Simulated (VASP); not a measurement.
# Nb in VASP: further runs

Nb is run at these levels: PBE; tasks: single point.

Everything below comes from runs of VASP 6.6.1. Logs are shortened: lines on timing, memory, paths and dates and some standing lists are left out, and cuts for length are marked.

## 1. The cell of the first run

The cell holds a slab with vacuum, 1 atom: a = 2.791 Å, b = 2.791 Å, c = 14.000 Å, α = 90.00°, β = 90.00°, γ = 120.00°.

## 2. Single point, PBE

Contents of INCAR:

```
SYSTEM = Nb
PREC     = Accurate       ! precision mode
ENCUT    = 520            ! plane-wave cutoff, eV
EDIFF    = 1E-6           ! SCF threshold, eV
ISMEAR   = -1             ! smearing method
SIGMA    = 0.05           ! smearing width, eV
LREAL    = .False.        ! projectors in reciprocal space
LASPH    = .True.         ! aspherical terms in the spheres
NELM     = 100            ! most SCF steps
ALGO     = Normal         ! electronic algorithm
ISIF     = 2              ! what is computed and relaxed
LWAVE    = .False.        ! write WAVECAR
LCHARG   = .True.         ! write CHGCAR
GGA      = PE             ! functional
LELF     = .True.         ! ELF
LVHAR    = .True.       
NBANDS   = 12             ! bands
```

Contents of KPOINTS:

```
Automatic mesh
0
Gamma
  26 26 1
  0 0 0
```

Contents of POSCAR:

```
Nb
1.0
    2.7914065200      0.0000000000      0.0000000000
   -1.3957032600      2.4174288200      0.0000000000
    0.0000000000      0.0000000000     14.0000000000
Nb
1
Direct
    0.0000000000      0.0000000000      0.5000000000
```

Potentials or basis: VASP PAW PBE potentials, release 64 (Nb_sv).

On the command line:

```sh
$ cat potpaw_PBE.64/Nb_sv/POTCAR > POTCAR
$ mpirun -np 1 vasp_std > vasp.out
```

OUTCAR:

```text
SYSTEM = Nb
   PREC = Accurate
   ENCUT = 520
   EDIFF = 1E-6
   ISMEAR = -1
   LREAL = .False.
   LASPH = .True.
   NELM = 100
   ISIF = 2
   GGA = PE

 ion  position               nearest neighbor table
   1  0.000  0.000  0.500-

  LATTYP: Found a hexagonal cell.
 ALAT       =     2.7914065200
 C/A-ratio  =     5.0153927419

  Lattice vectors:

 A1 = (   2.7914065200,   0.0000000000,   0.0000000000)
 A2 = (  -1.3957032600,   2.4174288200,   0.0000000000)
 A3 = (   0.0000000000,   0.0000000000,  14.0000000000)

Analysis of symmetry for initial positions (statically):
=====================================================================
 Subroutine PRICEL returns:
 Original cell was already a primitive cell.

 Routine SETGRP: Setting up the symmetry group for a
 hexagonal supercell.

 Subroutine GETGRP returns: Found 24 space group operations
 (whereof 24 operations were pure point group operations)
 out of a pool of 24 trial point group operations.

The static configuration has the point symmetry D_6h.

Analysis of symmetry for dynamics (positions and initial velocities):
=====================================================================
 Subroutine PRICEL returns:
 Original cell was already a primitive cell.

 Routine SETGRP: Setting up the symmetry group for a
 hexagonal supercell.

 Subroutine GETGRP returns: Found 24 space group operations
 (whereof 24 operations were pure point group operations)
 out of a pool of 24 trial point group operations.

The dynamic configuration has the point symmetry D_6h.

 Subroutine INISYM returns: Found 24 space group operations
 (whereof 24 operations are pure point group operations),
 and found     1 'primitive' translations

----------------------------------------------------------------------------------------

                                     Primitive cell

  volume of cell :      94.4724

  direct lattice vectors                    reciprocal lattice vectors
     2.791406520  0.000000000  0.000000000     0.358242339  0.206831323  0.000000000
    -1.395703260  2.417428820  0.000000000     0.000000000  0.413662645  0.000000000
     0.000000000  0.000000000 14.000000000     0.000000000  0.000000000  0.071428571

  length of vectors
     2.791406520  2.791406400 14.000000000     0.413662627  0.413662645  0.071428571

  position of ions in fractional coordinates (direct lattice)
     0.000000000  0.000000000  0.500000000

  ion indices of the primitive-cell ions
   primitive index   ion index
                 1           1

----------------------------------------------------------------------------------------

 KPOINTS: Automatic mesh

Automatic generation of k-mesh.
 Grid dimensions read from file:
 generate k-points for:   26   26    1

 Generating k-lattice:

  Cartesian coordinates                     Fractional coordinates (reciprocal lattice)
     0.013778551  0.007955051  0.000000000     0.038461538  0.000000000  0.000000000
     0.000000000  0.015910102  0.000000000     0.000000000  0.038461538  0.000000000
     0.000000000  0.000000000  0.071428571     0.000000000  0.000000000  1.000000000

  Length of vectors
     0.015910101  0.015910102  0.071428571

  Shift w.r.t. Gamma in fractional coordinates (k-lattice)
     0.000000000  0.000000000  0.000000000

 Subroutine IBZKPT returns following result:
 ===========================================

 Found     70 irreducible k-points:

 Following reciprocal coordinates:
            Coordinates               Weight
  0.000000  0.000000  0.000000      1.000000
  0.038462  0.000000  0.000000      6.000000
  0.076923  0.000000  0.000000      6.000000
  0.115385 -0.000000  0.000000      6.000000
  0.153846  0.000000  0.000000      6.000000
  0.192308  0.000000  0.000000      6.000000
[... 16 lines left out ...]
  0.346154  0.038462  0.000000     12.000000
  0.384615  0.038462  0.000000     12.000000
 [... further k-points ...]
   k-points           NKPTS =     70   k-points in BZ     NKDIM =     70   number of bands    NBANDS=     12
   number of dos      NEDOS =    301   number of ions     NIONS =      1
   total plane-waves  NPLWV =  62208
   dimension x,y,z NGX =    24 NGY =   24 NGZ =  108
   dimension x,y,z NGXF=    48 NGYF=   48 NGZF=  216
   ions per type =               1
   NGX,Y,Z   is equivalent  to a cutoff of  14.29, 14.29, 12.82 a.u.
   NGXF,Y,Z  is equivalent  to a cutoff of  28.59, 28.59, 25.65 a.u.
 SYSTEM =  Nb
   PREC   = accura    normal or accurate (medium, high low for compatibility)
   ISTART =      0    job   : 0-new  1-cont  2-samecut
   ICHARG =      2    charge: 1-file 2-atom 10-const
   ISPIN  =      1    spin polarized calculation?
   LNONCOLLINEAR =      F non collinear calculations
   LSORBIT =      F    spin-orbit coupling
   LASPH  =      T    aspherical Exc in radial PAW
   ENCUT  =  520.0 eV  38.22 Ry    6.18 a.u.   5.19  5.19 26.03*2*pi/ulx,y,z
   NELM   =    100;   NELMIN=  2; NELMDL= -5     # of ELM steps
   EDIFF  = 0.1E-05   stopping-criterion for ELM
   LREAL  =      F    real-space projection
   EDIFFG = 0.1E-04   stopping-criterion for IOM
   NSW    =      0    number of steps for IOM
   IBRION =     -1    ionic relax: 0-MD 1-quasi-New 2-CG
   NFREE  =      0    steps in history (QN), initial steepest desc. (CG)
   ISIF   =      2    stress and relaxation
   ISYM   =      2    0-nonsym 1-usesym 2-fastsym
   POTIM  = 0.5000    time-step for ionic-motion
   TEBEG  =    0.0;   TEEND  =   0.0 temperature during run
   PSTRESS=    0.0 pullay stress
   NELECT =      13.0000    total number of electrons
   NUPDOWN=      -1.0000    fix difference up-down
   EMIN   =  10.00;   EMAX   =-10.00  energy-range for DOS
   EFERMI =   0.00;   METHOD = LEGACY
   ISMEAR =    -1;   SIGMA  =   0.05  broadening in eV -4-tet -1-fermi 0-gaus
   EFERMI_NEDOS =   21; number of points for ismear=-14 and -15
   IALGO  =     38    algorithm
   IMIX   =      4    mixing-type and parameters
     AMIX     =   0.40;   BMIX     =  1.00
     AMIX_MAG =   1.60;   BMIX_MAG =  1.00
  volume/ion in A,a.u.               =      94.47       637.53
  Fermi-wavevector in a.u.,A,eV,Ry     =   0.845190  1.597177  9.719269  0.714346
  Thomas-Fermi vector in A             =   1.960338
   LORBIT       =      0    0 simple, 1 ext, 2 COOP (PROOUT), +10 PAW based schemes
   GGA     = PE    functional components
   LHFCALC =     F    Hartree Fock is set to
   AEXX    =    0.0000 exact exchange contribution
   IVDW    =     0    specifies the selected vdW correction
   LEPSILON=     F    determine dielectric tensor
   LRPA    =     F    only Hartree local field effects (RPA)
 non-spin polarized calculation
  energy-cutoff  :      520.00
  volume of cell :       94.47
 maximum number of plane-waves:      2567
 NGX is ok and might be reduce to    24
   NGX = 11   NGY = 11   NGZ = 53

 number of electron      13.0000001 magnetization

 Free energy of the ion-electron system (eV)
  ---------------------------------------------------
  ext. energy  EPLUGINS =         0.00000000
  ---------------------------------------------------
  free energy    TOTEN  =        -8.06019643 eV

  energy without entropy =       -8.04699106  energy(sigma->0) =       -8.05359375

 E-fermi :  -1.4910     XC(G=0):  -3.7818

 val. band max:       -1.5102443260   @ k =   0.1538   0.0000   0.0000
 cond. band min:      -1.4595524181   @ k =   0.1154  -0.0000   0.0000
 fundamental gap:      0.0506919079
 Fermi energy:        -1.4910351158

 k-point     1 :       0.0000    0.0000    0.0000
  band No.  band energies     occupation
      1     -56.4627      2.00000
      2     -32.6543      2.00000
      3     -31.5536      2.00000
      4     -31.5536      2.00000
      5      -5.9746      2.00000
      6      -2.6329      2.00000
      7      -1.0068      0.00012
      8      -1.0068      0.00012
      9      -0.9700      0.00006
     10       2.1713      0.00000
     11       2.1713      0.00000
     12       2.8051      0.00000

 k-point     2 :       0.0385    0.0000    0.0000
  band No.  band energies     occupation
      1     -56.4588      2.00000
      2     -32.6507      2.00000
      3     -31.5787      2.00000
      4     -31.5591      2.00000
      5      -5.9072      2.00000
      6      -2.6037      2.00000
      7      -1.0668      0.00041
      8      -1.0019      0.00011
      9      -0.9517      0.00004
     10       2.1325      0.00000
     11       2.1525      0.00000
     12       2.8417      0.00000

 k-point     3 :       0.0769    0.0000    0.0000
  band No.  band energies     occupation
      1     -56.4476      2.00000
      2     -32.6400      2.00000
      3     -31.6519      2.00000
      4     -31.5754      2.00000
      5      -5.7103      2.00000
      6      -2.5172      2.00000
      7      -1.2320      0.01119
      8      -1.1010      0.00082
      9      -0.7873      0.00000
     10       2.0600      0.00000
     11       2.0978      0.00000
     12       2.9513      0.00000

 k-point     4 :       0.1154   -0.0000    0.0000
  band No.  band energies     occupation
      1     -56.4295      2.00000
      2     -32.6229      2.00000
      3     -31.7681      2.00000
      4     -31.6013      2.00000
      5      -5.4008      2.00000
      6      -2.3790      2.00000
      7      -1.4596      0.69518
      8      -1.2720      0.02472
      9      -0.5168      0.00000
     10       2.0116      0.00000
     11       2.0292      0.00000
     12       3.1337      0.00000

 k-point     5 :       0.1538    0.0000    0.0000
  band No.  band energies     occupation
      1     -56.4056      2.00000
      2     -32.6003      2.00000
      3     -31.9191      2.00000
      4     -31.6352      2.00000
      5      -5.0140      2.00000
      6      -2.2125      2.00000
      7      -1.6685      1.94415
      8      -1.5102      1.18976
      9      -0.1457      0.00000
     10       1.9008      0.00000
     11       2.0877      0.00000
     12       3.3887      0.00000
[... 228 lines left out ...]
      1     -56.2953      2.00000
      2     -32.5690      2.00000
      3     -32.4963      2.00000
      4     -31.7959      2.00000
      5      -4.2242      2.00000
      6      -2.5709      2.00000
      7      -1.5460      1.50044
      8      -0.8579      0.00001
      9       1.3709      0.00000
     10       1.9048      0.00000
     11       3.1105      0.00000
     12       4.8725      0.00000

 k-point    22 :       0.3077    0.0385    0.0000
  band No.  band energies     occupation
      1     -56.2648      2.00000
      2     -32.7401      2.00000
      3     -32.4676      2.00000
      4     -31.8381      2.00000
      5      -4.3657      2.00000
      6      -2.8404      2.00000
      7      -1.0645      0.00039
      8      -0.3083      0.00000
      9       1.2407      0.00000
     10       2.5813      0.00000
     11       3.5686      0.00000
     12       5.4466      0.00000

 k-point    23 :       0.3462    0.0385    0.0000
  band No.  band energies     occupation
      1     -56.2377      2.00000
      2     -32.8885      2.00000
      3     -32.4422      2.00000
      4     -31.8751      2.00000
      5      -4.5352      2.00000
      6      -3.0694      2.00000
      7      -0.6279      0.00000
      8       0.3455      0.00000
      9       1.1290      0.00000
     10       3.2466      0.00000
     11       4.0734      0.00000
     12       6.0877      0.00000

 k-point    24 :       0.3846    0.0385    0.0000
  band No.  band energies     occupation
      1     -56.2158      2.00000
      2     -33.0067      2.00000
      3     -32.4216      2.00000
      4     -31.9046      2.00000
      5      -4.6856      2.00000
      6      -3.2486      2.00000
      7      -0.2719      0.00000
      8       1.0093      0.00000
      9       1.0409      0.00000
     10       3.8470      0.00000
     11       4.5944      0.00000
     12       6.7859      0.00000

 [... further k-points ...]
[... 5 lines left out ...]
  --------------------------------------------------------------------------------------
  -------------------------------------------------------------------------------------
  Total       -1.9425423     -1.9425421     -0.0115900      0.0000000      0.0000000     -0.0000000
  in kB      -32.9439941    -32.9439904     -0.1965572      0.0000000      0.0000000     -0.0000000
  external PRESSURE =     -22.0281806 kB  Pullay stress =       0.0000000 kB

 VOLUME and BASIS-vectors are now :
 -----------------------------------------------------------------------------
  energy-cutoff  :      520.00
  volume of cell :       94.47
      direct lattice vectors                 reciprocal lattice vectors
     2.791406520  0.000000000  0.000000000     0.358242339  0.206831323  0.000000000
    -1.395703260  2.417428820  0.000000000     0.000000000  0.413662645  0.000000000
     0.000000000  0.000000000 14.000000000     0.000000000  0.000000000  0.071428571

 POSITION                                       TOTAL-FORCE (eV/Angst)
 -----------------------------------------------------------------------------------
      0.00000      0.00000      7.00000        -0.000000      0.000000      0.000000
 -----------------------------------------------------------------------------------
    total drift:                                0.000000     -0.000000      0.000000

  FREE ENERGIE OF THE ION-ELECTRON SYSTEM (eV)
  ---------------------------------------------------
  free  energy   TOTEN  =        -8.0601964328 eV

  energy  without entropy=       -8.0469910647  energy(sigma->0) =       -8.05359375
```

It took 84 s on 1 thread of Intel Xeon Platinum 8488C (Sapphire Rapids), shared host; peak memory 0.27 GiB.

Results:

- Free energy: -8.0602 eV
- Band gap on the k mesh: zero (an odd number of electrons rules out a gap without spin polarisation)

## 3. Single point, PBE

This run uses another cell than the first one.

Contents of INCAR:

```
  PREC = Accurate
  ENCUT = 520
  EDIFF = 1E-6
  ISMEAR = -1
  SIGMA = 0.05
  LREAL = False
  LASPH = True
  NELM = 60
  ALGO = Normal
  ISIF = 2
  LWAVE = False
  LCHARG = False
  GGA = PE
  NBANDS = 12
```

Contents of KPOINTS:

```
Automatic mesh
0
Gamma
  26 26 1
```

Contents of POSCAR:

```
Nb
1.0
    3.0355935600      0.0000000000      0.0000000000
   -1.5177967800      2.6289009900      0.0000000000
    0.0000000000      0.0000000000     14.0000000000
Nb
1
Direct
    0.0000000000      0.0000000000      0.5000000000
```

Potentials or basis: VASP PAW PBE potentials, release 64 (Nb_sv).

On the command line:

```sh
$ cat potpaw_PBE.64/Nb_sv/POTCAR > POTCAR
$ mpirun -np 1 vasp_std > vasp.out
```

Run time: 1.9 min. Hardware: 1 thread of Intel Xeon Platinum 8488C (Sapphire Rapids), shared host; peak memory 0.28 GiB.

Results (log left out):

```yaml
Free_energy: -7.4660 eV
Band_gap_on_the_k_mesh: zero (an odd number of electrons rules out a gap without spin polarisation)
```

Levels at points of the mesh, in eV from the Fermi level:
| k point | band 4 | band 5 | band 6 | band 7 | band 8 | band 9 |
| --- | --- | --- | --- | --- | --- | --- |
| (0.00, 0.00, 0.00) | -30.68 | -4.09 | -0.70 | 0.51 | 0.51 | 0.67 |
| (0.50, 0.00, 0.00) | -30.85 | -2.51 | -1.33 | 1.16 | 1.83 | 2.51 |
